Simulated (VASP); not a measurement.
Energy against volume of MnAs (NiAs type). All values below come from optB86b-vdW, VASP's PBE PAW potentials (set 64) (plane waves; VASP 6.6.1). Settings: 520 eV cut-off, 10×10×6 Γ-centred mesh, first-order Methfessel-Paxton smearing of 0.10 eV, potentials Mn_pv As.

Shape and ions are relaxed at each volume.

| V (Å³/atom) | E (eV/atom) |
|---|---|
| 14.996 | -4.77561 |
| 15.460 | -4.77738 |
| 15.924 | -4.77191 |
| 16.387 | -4.76023 |

Task: Fit these four points and predict the energy of the run at 14.532 Å³/atom.

Result: A cubic in V^(−2/3), the third-order Birch-Murnaghan form, passes through the four points with V0 = 15.33 Å³/atom and B0 = 86 GPa, and gives -4.7654 eV/atom there. The run gave -4.7642 eV/atom, +1.3 meV/atom from the fit; all five points give B0 = 91 GPa.

The compound is MnAs in the NiAs type structure. It was relaxed first, which changed the volume by -10 %.
